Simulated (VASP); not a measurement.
Here is the system:

```
Mg2Sn
1.0
    0.00000     3.37290     3.37290
    3.37290     0.00000     3.37290
    3.37290     3.37290     0.00000
Mg Sn
2 1
Direct
  0.25000   0.25000   0.25000
  0.75000   0.75000   0.75000
  0.00000   0.00000   0.00000
```

Calculation: r2SCAN meta-GGA, VASP's PBE PAW potentials (set 64) (plane waves; VASP). Run with 400 eV cut-off, 7×7×7 Γ-centred mesh, tetrahedra with Blöchl corrections, potentials Mg Sn_d.

Unless said otherwise, spin-orbit coupling is left out, though it shifts the bands of the heavy elements here.

Estimate the energy per atom (σ→0), band gap (over mesh and band path) with the smallest direct gap where there is one.

```yaml
band gap (over mesh and band path): 0.19 eV
smallest direct gap (over mesh and band path): 2.03 eV
energy per atom (σ→0): -11.273 eV/atom
```

The compound is Mg2Sn in the antifluorite structure. It was relaxed first.
